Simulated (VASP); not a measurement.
Data:

```
AlTi
1.0
    2.82335     0.00000     0.05647
    0.00000     2.82335     0.00000
    0.08120     0.00000     4.05982
Ti Al
1 1
Direct
  0.00000   0.00000   0.00000
  0.50000   0.50000   0.50000
```

All values below come from PBE GGA, VASP's PBE PAW potentials (set 64) (plane waves; VASP). Run with 480 eV cut-off, 12×12×8 Γ-centred mesh, first-order Methfessel-Paxton smearing of 0.10 eV, potentials Ti_sv Al.

### Question
Give the stress tensor in GPa (positive for a compressed cell).

### Answer

```
 0.41   0.00  -4.53
 0.00   0.53   0.00
-4.53   0.00   0.55
```
The pressure is its mean diagonal, 0.49 GPa.

The compound is TiAl in the L1_0 structure. This cell was strained or had an atom moved on purpose. The electron count is odd and the run is not spin-polarised, which forces a metal.
